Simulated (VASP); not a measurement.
## SnTe: structure and properties in VASP

Aim: relax SnTe, then compute properties on the relaxed cell. The steps: relaxing cell and atoms (SCAN), second relaxation, single point with fields (SCAN), bands along the symmetry lines (SCAN), density of states (SCAN), zone-centre phonons (SCAN) and bands along the symmetry lines (SCAN + SOC). Left out of this account: 1 further run (core levels: core levels are not valid at this level). The start is a cell from a database of measured crystal structures.

Method: SCAN; plane waves and PAW (Sn_d, Te), in the first sound run; inputs show where later runs differ, in VASP 6.6.1.

The database entry behind the starting cell differs from later determinations by our own check (about 0.3 % short), so it need not match the best structure at ambient conditions.

### 1. The starting structure

Before any relaxation, the start is as follows. Symmetry: Fm-3m, No. 225, cubic system. The conventional cell has a = 6.302 Å, b = 6.302 Å, c = 6.302 Å, α = 90.00°, β = 90.00°, γ = 90.00°. Nearest to Sn lie 6 Te at 3.15 Å. Nearest to Te lie 6 Sn at 3.15 Å. Farther neighbours and most contacts between anions are not listed.

As a file:

```cif
data_structure
_symmetry_space_group_name_H-M 'Fm-3m'
_symmetry_Int_Tables_number 225
_cell_length_a 6.3017
_cell_length_b 6.3017
_cell_length_c 6.3017
_cell_angle_alpha 90.000
_cell_angle_beta 90.000
_cell_angle_gamma 90.000
_cell_volume 250.25
loop_
_atom_site_label
_atom_site_type_symbol
_atom_site_symmetry_multiplicity
_atom_site_Wyckoff_symbol
_atom_site_fract_x
_atom_site_fract_y
_atom_site_fract_z
_atom_site_occupancy
Sn1 Sn 4 a 0.00000 0.00000 0.00000 1
Te1 Te 4 b 0.50000 0.00000 0.00000 1
```

### 2. Relaxing cell and atoms (SCAN)

The start need not lie at this functional's minimum. ISIF = 3 frees volume, shape and positions, and EDIFFG sets the threshold on forces and stress at which the search stops. SCAN adds the kinetic-energy density; it is numerically more delicate than r2SCAN.

File INCAR:

```
SYSTEM = SnTe
PREC = Accurate
ENCUT = 400
EDIFF = 1E-06
NELM = 100
ISMEAR = 0
SIGMA = 0.05
LREAL = .FALSE.
ALGO = Normal
METAGGA = SCAN
LASPH = .TRUE.
NBANDS = 16
LORBIT = 11
LWAVE = .FALSE.
LCHARG = .FALSE.
KPAR = 2
IBRION = 2
NSW = 60
ISIF = 3
EDIFFG = -0.01
```

File POSCAR:

```
SnTe
1.0
    0.0000000000      3.1508500000      3.1508500000
    3.1508500000      0.0000000000      3.1508500000
    3.1508500000      3.1508500000      0.0000000000
Sn Te
1 1
Direct
    0.0000000000      0.0000000000      0.0000000000
    0.5000000000      0.5000000000      0.5000000000
```

File KPOINTS:

```
Automatic mesh
0
Gamma
7 7 7
0 0 0
```

The projector-augmented-wave data sets are Sn_d and Te (PBE family, release 64).

On the command line:

```sh
mpirun -np 2 vasp_std
```

What it wrote:

```text
[banner, memory and clock lines left out]
running    2 mpi-ranks, on    1 nodes
 distrk:  each k-point on    1 cores,    2 groups
 distr:  one band on    1 cores,    1 groups

 POSCAR found type information on POSCAR SnTe
 POSCAR found :  2 types and       2 ions
|                                                                             |
|               ----> ADVICE to this user running VASP <----                  |
|                                                                             |
|     You enforced a specific xc type in the INCAR file but a different       |
|     [... a line on the potential file left out ...]
|     I HOPE YOU KNOW WHAT YOU ARE DOING!                                     |
|                                                                             |

 LDA part: xc-table for (None), standard interpolation
 POSCAR, INCAR and KPOINTS ok, starting setup
 FFT: planning ... GRIDC
 FFT: planning ... GRID_SOFT
 FFT: planning ... GRID
 WAVECAR not read
 entering main loop
       N       E                     dE             d eps       ncg     rms          rms(c)
DAV:   1     0.511941443142E+02    0.51194E+02   -0.85568E+03   648   0.122E+03
DAV:   2    -0.667746634555E+02   -0.11797E+03   -0.11599E+03   720   0.327E+02
DAV:   3    -0.761872758787E+02   -0.94126E+01   -0.93955E+01   800   0.849E+01
DAV:   4    -0.764279703288E+02   -0.24069E+00   -0.24066E+00   800   0.154E+01
DAV:   5    -0.764378727276E+02   -0.99024E-02   -0.99023E-02   872   0.279E+00    0.484E+00
DAV:   6    -0.735355507244E+02    0.29023E+01   -0.78467E-01   816   0.129E+01    0.380E+00
DAV:   7    -0.735484933883E+02   -0.12943E-01   -0.67996E-02   664   0.236E+00    0.119E+00
DAV:   8    -0.735518932507E+02   -0.33999E-02   -0.10146E-02   784   0.974E-01    0.378E-01
DAV:   9    -0.735527863439E+02   -0.89309E-03   -0.26985E-03   728   0.509E-01    0.143E-01
DAV:  10    -0.735526071108E+02    0.17923E-03   -0.38603E-04   800   0.190E-01    0.426E-02
DAV:  11    -0.735524215362E+02    0.18557E-03   -0.19331E-04   656   0.131E-01    0.276E-02
DAV:  12    -0.735524461452E+02   -0.24609E-04   -0.36154E-05   704   0.581E-02    0.204E-02
DAV:  13    -0.735524460546E+02    0.90625E-07   -0.45528E-06   752   0.192E-02
   1 F= -.73552446E+02 E0= -.73552446E+02  d E =-.735524E+02
 curvature:   0.00 expect dE= 0.000E+00 dE for cont linesearch  0.000E+00
 trial: gam= 0.00000 g(F)=  0.357E-60 g(S)=  0.761E-02 ort = 0.000E+00 (trialstep = 0.100E+01)
 search vector abs. value=  0.761E-02
 bond charge predicted
       N       E                     dE             d eps       ncg     rms          rms(c)
DAV:   1    -0.736331111043E+02   -0.80665E-01   -0.19602E+00   792   0.218E+01    0.165E+00
DAV:   2    -0.735722752871E+02    0.60836E-01   -0.13230E-01   792   0.541E+00    0.771E-01
DAV:   3    -0.735523995017E+02    0.19876E-01   -0.52633E-02   832   0.327E+00    0.166E-01
DAV:   4    -0.735530437063E+02   -0.64420E-03   -0.29699E-03   672   0.419E-01    0.244E-01
DAV:   5    -0.735532567979E+02   -0.21309E-03   -0.24732E-04   896   0.163E-01    0.184E-01
DAV:   6    -0.735540395238E+02   -0.78273E-03   -0.46483E-04   680   0.113E-01    0.341E-02
DAV:   7    -0.735541488569E+02   -0.10933E-03   -0.47907E-05  1024   0.619E-02    0.225E-02
DAV:   8    -0.735542465535E+02   -0.97697E-04   -0.16734E-05   720   0.232E-02    0.154E-02
DAV:   9    -0.735542886713E+02   -0.42118E-04   -0.43535E-06   792   0.139E-02    0.476E-03
DAV:  10    -0.735542810416E+02    0.76297E-05   -0.34948E-07   352   0.407E-03    0.472E-03
DAV:  11    -0.735542842502E+02   -0.32086E-05   -0.78238E-08   336   0.195E-03    0.679E-04
DAV:  12    -0.735542847735E+02   -0.52339E-06   -0.20565E-08   320   0.111E-03
   2 F= -.73554285E+02 E0= -.73554285E+02  d E =-.183872E-02
[...]
3 F= -.73554829E+02 E0= -.73554829E+02  d E =-.238257E-02
 curvature:  -0.33 expect dE=-0.283E-04 dE for cont linesearch -0.283E-04
 ZBRENT: interpolating
 opt :   0.7357  next Energy=   -73.554860 (dE=-0.241E-02)
 bond charge predicted
       N       E                     dE             d eps       ncg     rms          rms(c)
DAV:   1    -0.735553490622E+02   -0.52059E-03   -0.11821E-02   792   0.165E+00    0.129E-01
DAV:   2    -0.735548437485E+02    0.50531E-03   -0.82556E-04   800   0.430E-01    0.603E-02
DAV:   3    -0.735546654556E+02    0.17829E-03   -0.31821E-04   816   0.256E-01    0.132E-02
DAV:   4    -0.735547197722E+02   -0.54317E-04   -0.18898E-05   672   0.332E-02    0.181E-02
DAV:   5    -0.735547328066E+02   -0.13034E-04   -0.12351E-06   560   0.117E-02    0.139E-02
DAV:   6    -0.735547958163E+02   -0.63010E-04   -0.43306E-06   680   0.104E-02    0.281E-03
DAV:   7    -0.735547939765E+02    0.18398E-05   -0.22487E-07   328   0.462E-03    0.154E-03
DAV:   8    -0.735548043451E+02   -0.10369E-04   -0.31818E-07   320   0.469E-03    0.469E-04
DAV:   9    -0.735548085297E+02   -0.41846E-05   -0.94302E-08   320   0.252E-03    0.357E-04
DAV:  10    -0.735548069411E+02    0.15886E-05   -0.21698E-08   320   0.115E-03    0.609E-04
DAV:  11    -0.735548077339E+02   -0.79276E-06   -0.83739E-09   320   0.842E-04
   4 F= -.73554808E+02 E0= -.73554808E+02  d E =-.236168E-02
 curvature:  -0.37 expect dE=-0.291E-08 dE for cont linesearch -0.291E-08
 trial: gam= 0.00000 g(F)=  0.154E-60 g(S)=  0.783E-08 ort =-0.772E-05 (trialstep = 0.947E+00)
 search vector abs. value=  0.793E-08
 reached required accuracy - stopping structural energy minimisation
```

Elapsed: 2.9 min, on 2 MPI ranks of Intel Xeon Platinum 8488C (Sapphire Rapids), shared host; peak memory 0.36 GiB; 5.8 min of CPU time.

Lines that name or quote the potential files are left out of all logs, and their timing lines are given in words.

Parts of OUTCAR (step 2):

```text
ion  position               nearest neighbor table
   1  0.000  0.000  0.000-   2 3.15   2 3.15   2 3.15   2 3.15   2 3.15   2 3.15
   2  0.500  0.500  0.500-   1 3.15   1 3.15   1 3.15   1 3.15   1 3.15   1 3.15

  LATTYP: Found a face centered cubic cell.
 ALAT       =     6.3017000000

 Subroutine GETGRP returns: Found 48 space group operations
 (whereof 48 operations were pure point group operations)

The static configuration has the point symmetry O_h .

 Found     20 irreducible k-points:

   k-points           NKPTS =     20   k-points in BZ     NKDIM =     20   number of bands    NBANDS=     16

   dimension x,y,z NGX =    30 NGY =   30 NGZ =   30
   dimension x,y,z NGXF=    60 NGYF=   60 NGZF=   60

   ENCUT  =  400.0 eV  29.40 Ry    5.42 a.u.   7.27  7.27  7.27*2*pi/ulx,y,z

   NELECT =      20.0000    total number of electrons

 k-points in reciprocal lattice and weights: Automatic mesh
   0.00000000  0.00000000  0.00000000       0.003
   0.14285714  0.00000000  0.00000000       0.023
   0.28571429  0.00000000  0.00000000       0.023
   0.42857143  0.00000000  0.00000000       0.023
   0.14285714  0.14285714  0.00000000       0.017
   0.28571429  0.14285714  0.00000000       0.070
   0.42857143  0.14285714  0.00000000       0.070
  -0.42857143  0.14285714  0.00000000       0.070
  -0.28571429  0.14285714  0.00000000       0.070
[...]
-0.42857143  0.42857143  0.14285714       0.070
  -0.28571429  0.42857143  0.14285714       0.070

 average (electrostatic) potential at core
       1-106.3290       2 -93.1824

 E-fermi :   6.6777

 k-point     1 :       0.0000    0.0000    0.0000
  band No.  band energies     occupation
    ...
      6      -6.6494      2.00000
      7       1.6087      2.00000
      8       4.3282      2.00000
      9       4.3282      2.00000
     10       4.3285      2.00000
     11       9.9612      0.00000
     12       9.9612      0.00000
     13       9.9621      0.00000
     14      11.7736      0.00000
     15      11.7736      0.00000
    ...

 k-point     2 :       0.1429    0.0000    0.0000
  band No.  band energies     occupation
    ...
      6      -6.4717      2.00000
      7       0.7140      2.00000
      8       4.3706      2.00000
      9       4.3709      2.00000
     10       4.9579      2.00000
     11       9.1294      0.00000
     12       9.1301      0.00000
     13       9.2198      0.00000
     14      11.7248      0.00000
     15      12.1914      0.00000
    ...

 k-point     3 :       0.2857    0.0000    0.0000
  band No.  band energies     occupation
    ...
      6      -5.9831      2.00000
      7      -0.7936      2.00000
      8       4.5137      2.00000
      9       4.5139      2.00000
     10       5.7703      2.00000
     11       7.8665      0.00000
     12       7.8672      0.00000
     13       8.0376      0.00000
     14      12.4143      0.00000
     15      13.3535      0.00000
    ...

  Total       -0.0003289     -0.0003289     -0.0003289      0.0000000      0.0000000      0.0000000
  in kB       -0.0082796     -0.0082796     -0.0082796      0.0000000      0.0000000      0.0000000
  external PRESSURE =      -0.0082796 kB  Pullay stress =       0.0000000 kB

  energy-cutoff  :      400.00
  volume of cell :       63.65
      direct lattice vectors                 reciprocal lattice vectors
     0.000000000  3.168986582  3.168986582    -0.157779147  0.157779147  0.157779147
     3.168986582  0.000000000  3.168986582     0.157779147 -0.157779147  0.157779147
     3.168986582  3.168986582 -0.000000000     0.157779147  0.157779147 -0.157779147

 POSITION                                       TOTAL-FORCE (eV/Angst)
 -----------------------------------------------------------------------------------
      3.16899      3.16899     -0.00000         0.000000     -0.000000      0.000000
      3.16899      3.16899      3.16899        -0.000000      0.000000     -0.000000
 -----------------------------------------------------------------------------------
    total drift:                                0.000000      0.000000      0.000000

  FREE ENERGIE OF THE ION-ELECTRON SYSTEM (eV)
  ---------------------------------------------------
  free  energy   TOTEN  =       -73.5548077339 eV

  energy  without entropy=      -73.5548077339  energy(sigma->0) =      -73.55480773

 reached required accuracy - stopping structural energy minimisation

 total charge
# of ion       s       p       d       tot
------------------------------------------
    1        1.322   0.756   9.976  12.054
    2        1.370   1.949   0.029   3.348
--------------------------------------------------
tot          2.692   2.705  10.004  15.401

[... 3 further parts left out ...]
```

The gap is read on the k-mesh alone, so it is an upper bound where the band edges lie off the mesh. The PAW data sets were made with PBE, which is usual practice but a small mismatch for other functionals. The run keeps the 48 symmetry operations of its start, so it cannot find a distortion of lower symmetry.

The steps of the relaxation:

```csv
step,energy less that of the first step (eV),largest force (eV/Å),pressure (GPa),volume (Å³)
1,0.0000,0.0000,0.83,62.56
2,-0.0018,0.0000,-0.29,64.04
3,-0.0024,0.0000,0.09,63.53
4,-0.0024,0.0000,0.00,63.65
```

```csv
"conventional cell, symmetrised",before,after,change
a (Å),6.302,6.338,+0.6 %
b (Å),6.302,6.338,+0.6 %
c (Å),6.302,6.338,+0.6 %
volume (Å³/atom),31.28,31.82,+1.7 %
```

The relaxed structure:

```xyz
2
Lattice="0.0000 3.1690 3.1690 3.1690 0.0000 3.1690 3.1690 3.1690 0.0000" Properties=species:S:1:pos:R:3 pbc="T T T"
Sn    0.0000    0.0000    0.0000
Te    3.1690    3.1690    3.1690
```

This step gave:

```
electrons                       : 20
bands                           : 16
irreducible k-points            : 20
symmetry operations             : 48
free energy (TOTEN)             : -73.5548 eV
Fermi energy                    : 6.678 eV
pressure                        : -8.28e-4 GPa
metallic                        : no
valence top at k                : 0.4286, 0, 0
conduction bottom at k          : 0.4286, 0, 0
least direct gap at k           : 0.4286, 0, 0
SCF cycles over all ionic steps : 47
gap on the k-mesh               : 0.6355 eV
least direct gap on the k-mesh  : 0.6355 eV
```

It ends with forces that vanish by symmetry and a pressure of 0.00 GPa. The volume lies +1.7 % from that of the database's start.

### 3. Second relaxation

The basis stayed that of the start cell while the cell moved. A rerun from the cell reached resets it; the error of the finite cutoff stays.

INCAR is that of step 2.

File POSCAR:

```
SnTe
1.0
    0.0000000000      3.1689865818      3.1689865818
    3.1689865818      0.0000000000      3.1689865818
    3.1689865818      3.1689865818      0.0000000000
Sn Te
1 1
Direct
    0.0000000000      0.0000000000      0.0000000000
    0.5000000000      0.5000000000      0.5000000000
```

KPOINTS is that of step 2.

On the command line:

```sh
mpirun -np 2 vasp_std
```

What it wrote:

```text
[banner, memory and clock lines left out]
running    2 mpi-ranks, on    1 nodes
 distrk:  each k-point on    1 cores,    2 groups
 distr:  one band on    1 cores,    1 groups

 POSCAR found type information on POSCAR SnTe
 POSCAR found :  2 types and       2 ions
 [... a notice as in an earlier step ...]

 LDA part: xc-table for (None), standard interpolation
 POSCAR, INCAR and KPOINTS ok, starting setup
 FFT: planning ... GRIDC
 FFT: planning ... GRID_SOFT
 FFT: planning ... GRID
 WAVECAR not read
 entering main loop
       N       E                     dE             d eps       ncg     rms          rms(c)
DAV:   1     0.447644124147E+02    0.44764E+02   -0.85945E+03   656   0.124E+03
DAV:   2    -0.676185933539E+02   -0.11238E+03   -0.10994E+03   712   0.310E+02
DAV:   3    -0.762222970336E+02   -0.86037E+01   -0.85848E+01   848   0.830E+01
DAV:   4    -0.764442791627E+02   -0.22198E+00   -0.22195E+00   768   0.148E+01
DAV:   5    -0.764540121319E+02   -0.97330E-02   -0.97329E-02   928   0.281E+00    0.462E+00
DAV:   6    -0.735373889853E+02    0.29166E+01   -0.79912E-01   808   0.130E+01    0.362E+00
DAV:   7    -0.735510501516E+02   -0.13661E-01   -0.67072E-02   688   0.230E+00    0.118E+00
DAV:   8    -0.735546477745E+02   -0.35976E-02   -0.10479E-02   768   0.101E+00    0.374E-01
DAV:   9    -0.735556177956E+02   -0.97002E-03   -0.27868E-03   720   0.508E-01    0.143E-01
DAV:  10    -0.735554604582E+02    0.15734E-03   -0.39253E-04   776   0.192E-01    0.373E-02
DAV:  11    -0.735552866517E+02    0.17381E-03   -0.17152E-04   672   0.124E-01    0.295E-02
DAV:  12    -0.735553041580E+02   -0.17506E-04   -0.33878E-05   696   0.577E-02    0.200E-02
DAV:  13    -0.735553010108E+02    0.31472E-05   -0.49113E-06   752   0.201E-02    0.942E-03
DAV:  14    -0.735553040582E+02   -0.30475E-05   -0.62755E-07   432   0.722E-03    0.749E-03
DAV:  15    -0.735553149504E+02   -0.10892E-04   -0.21161E-07   368   0.471E-03    0.126E-03
DAV:  16    -0.735553138683E+02    0.10821E-05   -0.49862E-08   344   0.180E-03    0.955E-04
DAV:  17    -0.735553130450E+02    0.82332E-06   -0.18394E-08   344   0.112E-03
   1 F= -.73555313E+02 E0= -.73555313E+02  d E =-.735553E+02
 curvature:   0.00 expect dE= 0.000E+00 dE for cont linesearch  0.000E+00
 trial: gam= 0.00000 g(F)=  0.180E-60 g(S)=  0.140E-05 ort = 0.000E+00 (trialstep = 0.100E+01)
 search vector abs. value=  0.140E-05
 reached required accuracy - stopping structural energy minimisation
```

Run time: 66 s. Hardware: 2 MPI ranks; peak memory 0.35 GiB; 2.2 min of CPU time.

From OUTCAR (step 3):

```text
  LATTYP: Found a face centered cubic cell.
 ALAT       =     6.3379731636

The static configuration has the point symmetry O_h .

 Found     20 irreducible k-points:

   ENCUT  =  400.0 eV  29.40 Ry    5.42 a.u.   7.31  7.31  7.31*2*pi/ulx,y,z

   NELECT =      20.0000    total number of electrons

 E-fermi :   6.6776

 k-point     1 :       0.0000    0.0000    0.0000
  band No.  band energies     occupation
    ...
      6      -6.6495      2.00000
      7       1.6087      2.00000
      8       4.3281      2.00000
      9       4.3281      2.00000
     10       4.3284      2.00000
     11       9.9613      0.00000
     12       9.9613      0.00000
     13       9.9622      0.00000
     14      11.7737      0.00000
     15      11.7738      0.00000
    ...

 k-point     2 :       0.1429    0.0000    0.0000
  band No.  band energies     occupation
    ...
      6      -6.4718      2.00000
      7       0.7140      2.00000
      8       4.3705      2.00000
      9       4.3708      2.00000
     10       4.9579      2.00000
     11       9.1295      0.00000
     12       9.1302      0.00000
     13       9.2199      0.00000
     14      11.7249      0.00000
     15      12.1915      0.00000
    ...

  Total        0.0043927      0.0043927      0.0043927      0.0000000     -0.0000000      0.0000000
  in kB        0.1105738      0.1105738      0.1105738      0.0000000     -0.0000000      0.0000000
  external PRESSURE =       0.1105738 kB  Pullay stress =       0.0000000 kB

  energy-cutoff  :      400.00
  volume of cell :       63.65
      direct lattice vectors                 reciprocal lattice vectors
     0.000000000  3.168986582  3.168986582    -0.157779147  0.157779147  0.157779147
     3.168986582  0.000000000  3.168986582     0.157779147 -0.157779147  0.157779147
     3.168986582  3.168986582  0.000000000     0.157779147  0.157779147 -0.157779147

 POSITION                                       TOTAL-FORCE (eV/Angst)
 -----------------------------------------------------------------------------------
      0.00000      0.00000      0.00000         0.000000     -0.000000      0.000000
      3.16899      3.16899      3.16899        -0.000000      0.000000     -0.000000
 -----------------------------------------------------------------------------------
    total drift:                               -0.000000      0.000000      0.000000

  FREE ENERGIE OF THE ION-ELECTRON SYSTEM (eV)
  ---------------------------------------------------
  free  energy   TOTEN  =       -73.5553130450 eV

  energy  without entropy=      -73.5553130450  energy(sigma->0) =      -73.55531304

[... 6 parts as in an earlier step ...]

[... 6 further parts left out ...]
```

CONTCAR:

```
SnTe
   1.00000000000000
     0.0000000000000000    3.1689865818000000    3.1689865818000000
     3.1689865818000000    0.0000000000000000    3.1689865818000000
     3.1689865818000000    3.1689865818000000    0.0000000000000000
  Sn              Te
     1     1
Direct
     0.0000000000000000    0.0000000000000000    0.0000000000000000
     0.5000000000000000    0.5000000000000000    0.5000000000000000
```

Little changed from the start: no atom moved by 0.005 Å and no cell edge by 0.1 %.

This step gave:

```
free energy (TOTEN)             : -73.5553 eV
pressure                        : 0.01106 GPa
SCF cycles over all ionic steps : 17
```

It ends with forces that vanish by symmetry and a pressure of 0.01 GPa. The volume moved by under 0.01 %: the run met its threshold at the first step.

(Continued in part 2 of 4.)

[Lines on the potential files, build, host, timing and source positions are cut from VASP's logs without a mark.]

[Logs are printed without paths, hosts, clocks, repeated set-up lines and the standing remarks that a program may print on its own settings, such as how far it seeks lower states.]

[Hosts, paths, dates, database ids (printed as entryN), source tags and the programs' standing remarks are cut or masked in the printed files.]

[A measured line is paired with the nearest computed mode of its activity, which favours agreement.]

[In band tables of VASP the shares of atoms and orbitals are scaled to a sum of 1 inside the atoms' spheres.]
